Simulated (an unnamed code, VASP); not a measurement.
# NbW (Nb-W-W-Nb stack, (111) layers) in two plane-wave programs, part 2 of 2

Aim: how closely do two programs agree when they are given the same cell, functional and k mesh? Of the first pair: The structure shown is the start of the unnamed-code relaxation below; VASP solves that cell, so the two are compared at the walk's first step.

VASP 6.6.1 and the unnamed code.

So far: The structure; the unnamed code: relaxation, PBEsol; VASP: single point, PBEsol, start cell, pair 1.

## (3) VASP: single point, PBEsol, start cell, pair 1 (continued)

Level of this step: PBEsol; plane waves and PAW (Nb_sv, W) (VASP).

Numbers of over 12 decimals in the logs are rounded to 6 here.

OUTCAR, selected parts (step 3):

```text
ion  position               nearest neighbor table
   1  0.000  0.000  0.146-   3 2.82   3 2.82   3 2.82
   2  0.000  0.000  0.330-   4 2.82   4 2.82   4 2.82
   3  0.333  0.667  0.207-   1 2.82   1 2.82   1 2.82   4 2.82   4 2.82   4 2.82
   4  0.667  0.333  0.269-   2 2.82   2 2.82   2 2.82   3 2.82   3 2.82   3 2.82

  LATTYP: Found a hexagonal cell.
 ALAT       =     2.8152400000
 C/A-ratio  =    13.3529652889

 Subroutine GETGRP returns: Found 12 space group operations
 (whereof  6 operations were pure point group operations)

The static configuration has the point symmetry C_3v.
 The point group associated with its full space group is D_3d.

 Found     12 irreducible k-points:

   k-points           NKPTS =     12   k-points in BZ     NKDIM =     12   number of bands    NBANDS=     25

   dimension x,y,z NGX =    24 NGY =   24 NGZ =  280
   dimension x,y,z NGXF=    48 NGYF=   48 NGZF=  560

   ENCUT  =  520.0 eV  38.22 Ry    6.18 a.u.   5.23  5.23 69.90*2*pi/ulx,y,z

   NELECT =      38.0000    total number of electrons

 k-points in reciprocal lattice and weights: Automatic mesh
   0.00000000  0.00000000  0.00000000       0.012
   0.11111111  0.00000000  0.00000000       0.074
   0.22222222  0.00000000  0.00000000       0.074
   0.33333333  0.00000000  0.00000000       0.074
   0.44444444  0.00000000  0.00000000       0.074
   0.11111111  0.11111111  0.00000000       0.074
   0.22222222  0.11111111  0.00000000       0.148
   0.33333333  0.11111111  0.00000000       0.148
   0.44444444  0.11111111  0.00000000       0.074
   0.22222222  0.22222222  0.00000000       0.074
   0.33333333  0.22222222  0.00000000       0.148
   0.33333333  0.33333333  0.00000000       0.025

 dipolmoment           0.000000      0.000000      0.000002 electrons x Angstroem

 average (electrostatic) potential at core
       1 -88.7496       2 -88.7496       3 -45.6674       4 -45.6674

 E-fermi :  -0.9226

 k-point     1 :       0.0000    0.0000    0.0000
  band No.  band energies     occupation
    ...
     15      -1.5287      2.00000
     16      -1.5053      2.00000
     17      -1.5053      2.00000
     18      -1.2536      2.00000
     19      -1.2536      2.00000
     20      -0.8488      0.29658
     21      -0.5782      0.00000
     22      -0.5782      0.00000
     23      -0.3907      0.00000
     24      -0.3907      0.00000
    ...

 k-point     2 :       0.1111    0.0000    0.0000
  band No.  band energies     occupation
    ...
     17      -1.3251      2.00000
     18      -1.0710      1.96419
     19      -1.0303      1.87245
     20      -0.9504      1.30583
     21      -0.9248      1.02499
     22      -0.5317      0.00000
     23      -0.4375      0.00000
     24      -0.2228      0.00000
     25       0.0209      0.00000

 k-point     3 :       0.2222    0.0000    0.0000
  band No.  band energies     occupation
    ...
     16      -1.9538      2.00000
     17      -1.5316      2.00000
     18      -1.2887      2.00000
     19      -1.0786      1.97262
     20      -0.9110      0.86996
     21      -0.5356      0.00000
     22       0.0384      0.00000
     23       0.0650      0.00000
     24       0.5177      0.00000
     25       0.7942      0.00000

  Total       -0.2463257     -0.2463258      4.6372185      0.0000000      0.0000000      0.0000000
  in kB       -1.5295565     -1.5295573     28.7947558      0.0000000      0.0000000      0.0000000
  external PRESSURE =       8.5785474 kB  Pullay stress =       0.0000000 kB

  energy-cutoff  :      520.00
  volume of cell :      258.02
      direct lattice vectors                 reciprocal lattice vectors
     2.815240000  0.000000000  0.000000000     0.355209503  0.205080248  0.000000000
    -1.407620000  2.438070000  0.000000000     0.000000000  0.410160496  0.000000000
     0.000000000  0.000000000 37.591802000     0.000000000  0.000000000  0.026601545

 POSITION                                       TOTAL-FORCE (eV/Angst)
 -----------------------------------------------------------------------------------
      0.00000      0.00000      5.50000        -0.000000      0.000000     -1.043074
      0.00000      0.00000     12.39590         0.000000      0.000000      1.043074
     -0.00000      1.62538      7.79863        -0.000000      0.000000      1.093966
      1.40762      0.81269     10.09727         0.000000     -0.000000     -1.093966
 -----------------------------------------------------------------------------------
    total drift:                                0.000000      0.000000      0.000020

  FREE ENERGIE OF THE ION-ELECTRON SYSTEM (eV)
  ---------------------------------------------------
  free  energy   TOTEN  =       -45.9188924470 eV

  energy  without entropy=      -45.8730488018  energy(sigma->0) =      -45.89597062

 vacuum level on the upper side and lower side of the slab         3.734         3.734

 total charge
# of ion       s       p       d       tot
------------------------------------------
    1        2.244   5.972   2.604  10.819
    2        2.244   5.972   2.604  10.819
    3        0.704   0.693   4.194   5.591
    4        0.704   0.693   4.194   5.591
--------------------------------------------------
tot          5.896  13.330  13.595  32.821

[... 3 further parts left out ...]
```

The data set W keeps the semicore shell frozen, which is cheaper and a little less accurate.

## (4) Comparison

Known differences besides the potentials themselves: the unnamed code cuts the interaction across the vacuum, VASP repeats the sheet with a dipole correction (LDIPOL); the data sets hold 54 valence electrons in the unnamed code (on its PAW soft_1 files) and 38 in VASP; the cutoff is 420 eV in the unnamed code and 520 eV in VASP; the unnamed code makes its cores anew for this functional, VASP keeps those of its PBE data sets. Total energies have different zeros and are not compared.

Forces (eV/Å; atoms numbered as in POSCAR):

| atom | unnamed code x, y, z | VASP x, y, z |
| --- | --- | --- |
| Nb1 | 0.000, 0.000, -1.094 | 0.000, 0.000, -1.043 |
| Nb2 | 0.000, 0.000, 1.094 | 0.000, 0.000, 1.043 |
| W3 | 0.000, 0.000, 1.032 | 0.000, 0.000, 1.094 |
| W4 | 0.000, 0.000, -1.032 | 0.000, 0.000, -1.094 |

The forces differ by 33 meV/Å r.m.s., which is 5.3 % of the r.m.s. force of 0.617 eV/Å (both taken over all components). Where the cell holds vacuum, a pressure given here is an average over it and none of the material.

## (5) the unnamed code: relaxation, PBEsol

This run makes the geometry at which the two programs are then compared.

The structure compared here is the end of the unnamed-code relaxation.

This is the run of step 2 again, met here at its other cell.

## (6) VASP: single point, PBEsol, relaxed cell, pair 2

The same cell, functional, mesh and smearing now go to VASP, with its own data sets.

INCAR reads:

```
SYSTEM = NbW
PREC = Accurate
ENCUT = 520
EDIFF = 1E-06
NELM = 120
ISMEAR = 0
SIGMA = 0.1
LREAL = .FALSE.
ALGO = Normal
GGA = PS
NBANDS = 25
LASPH = .TRUE.
LORBIT = 11
LWAVE = .FALSE.
LCHARG = .FALSE.
ISIF = 2
LDIPOL = .TRUE.
IDIPOL = 3
DIPOL = 0.5 0.5 0.238
LVHAR = .TRUE.
GGA_COMPAT = .FALSE.
NELMDL = -8
KPAR = 2
```

POSCAR reads:

```
NbW
1.0
    2.7557979694      0.0000000000      0.0000000000
   -1.3778989847      2.3865910492      0.0000000000
    0.0000000000      0.0000000000     37.5918017562
Nb W
2 2
Direct
    0.0000000000      0.0000000000      0.1389078229
    0.0000000000      0.0000000000      0.3371507634
    0.3333333333      0.6666666667      0.2056541229
    0.6666666667      0.3333333333      0.2704044634
```

KPOINTS reads:

```
Automatic mesh
0
Gamma
9 9 1
0 0 0
```

PAW data sets: Nb_sv and W (PBE family, release 64).

On the command line:

```console
mpirun -np 2 vasp_std
```

Output:

```text
[banner, memory and clock lines left out]
running    2 mpi-ranks, on    1 nodes
[...]
[... a notice as in an earlier step ...]

 LDA part: xc-table for (Slater+PW92), standard interpolation
 POSCAR, INCAR and KPOINTS ok, starting setup
[...]
entering main loop
       N       E                     dE             d eps       ncg     rms          rms(c)
DAV:   1     0.315304411632E+03    0.31530E+03   -0.19005E+04   776   0.125E+03
DAV:   2    -0.145874794482E+02   -0.32989E+03   -0.32226E+03   831   0.406E+02
DAV:   3    -0.458098369671E+02   -0.31222E+02   -0.30561E+02   982   0.990E+01
DAV:   4    -0.489668798675E+02   -0.31570E+01   -0.30820E+01   984   0.297E+01
[...]
DAV:  27    -0.462192601388E+02   -0.40881E-05   -0.23246E-07   369   0.233E-03    0.356E-04
DAV:  28    -0.462192621948E+02   -0.20560E-05   -0.86658E-08   341   0.200E-03    0.301E-04
DAV:  29    -0.462192627845E+02   -0.58966E-06   -0.36322E-08   327   0.145E-03
   1 F= -.46219263E+02 E0= -.46205362E+02  d E =-.278008E-01
```

Hardware: 2 MPI ranks of AMD EPYC 7R43 (Zen 3), shared host.

Parts of OUTCAR (step 6):

```text
  Total       -0.6918680     -0.6918680     -0.4814701     -0.0000000      0.0000000      0.0000000
  in kB       -4.4834808     -4.4834808     -3.1200488     -0.0000000      0.0000000      0.0000000
  external PRESSURE =      -4.0290035 kB  Pullay stress =       0.0000000 kB

 POSITION                                       TOTAL-FORCE (eV/Angst)
 -----------------------------------------------------------------------------------
      0.00000      0.00000      5.22180         0.000000      0.000000      0.043429
      0.00000      0.00000     12.67410        -0.000000     -0.000000     -0.043429
     -0.00000      1.59106      7.73091        -0.000000     -0.000000      0.046450
      1.37790      0.79553     10.16499        -0.000000      0.000000     -0.046450
 -----------------------------------------------------------------------------------
    total drift:                               -0.000000     -0.000000     -0.000005

  FREE ENERGIE OF THE ION-ELECTRON SYSTEM (eV)
  ---------------------------------------------------
  free  energy   TOTEN  =       -46.2192627845 eV

  energy  without entropy=      -46.1914620163  energy(sigma->0) =      -46.20536240

[... 1 part as in an earlier step ...]

[... 2 further parts left out ...]
[key lines of the parts left out:]
E-fermi :  -1.0407
```

The run ends at a pressure of -0.40 GPa, with forces up to 0.046 eV/Å.

## (7) Differences

What differs besides the data sets and the points named for the pairs above, as far as they apply: the data sets hold 54 valence electrons in the unnamed code (on its PAW soft_1 files) and 38 in VASP. Total energies have different zeros and are not compared.

Forces (eV/Å; atoms numbered as in POSCAR):

| atom | unnamed code x, y, z | VASP x, y, z |
| --- | --- | --- |
| Nb1 | 0.000, 0.000, 0.000 | 0.000, 0.000, 0.043 |
| Nb2 | 0.000, 0.000, 0.000 | 0.000, 0.000, -0.043 |
| W3 | 0.000, 0.000, -0.004 | 0.000, 0.000, 0.046 |
| W4 | 0.000, 0.000, 0.004 | 0.000, 0.000, -0.046 |

The forces differ by 27 meV/Å r.m.s., where the r.m.s. force is 0.002 eV/Å in the unnamed code and 0.026 eV/Å in VASP: the atoms lie near their places of rest in the unnamed code, so a percentage would say little (all taken over all components). Where the cell holds vacuum, a pressure given here is an average over it and none of the material.

## (8) What came out

| Item | Value |
| --- | --- |
| r.m.s. force difference (single point, PBEsol, start cell, pair 1) | 5.3 % of the r.m.s. force |
| r.m.s. force difference (single point, PBEsol, relaxed cell, pair 2) | 27 meV/Å |

**Reading.** The r.m.s. force difference is 27 meV/Å (single point, PBEsol, relaxed cell, pair 2), beyond the 12 meV/Å picked in this series as the mark of a large difference. The data sets hold unlike numbers of valence electrons (54 in the unnamed code and 38 in VASP), so part of the differences may come from the potentials. What causes the difference of the single point, PBEsol, start cell, pair 1 pair stays open here. What causes the difference of the single point, PBEsol, relaxed cell, pair 2 pair stays open here. How closely two codes agree says nothing of how well the functional describes the real material.

[Lines on the potential files, build, host, timing and source positions are cut from VASP's logs without a mark.]

[Logs are printed without paths, hosts, clocks, repeated set-up lines and the standing remarks that a program may print on its own settings, such as how far it seeks lower states.]

[Hosts, paths, dates, database ids (printed as entryN), source tags and the programs' standing remarks are cut or masked in the printed files.]

[VASP runs that did not converge can be left out without a line of their own.]
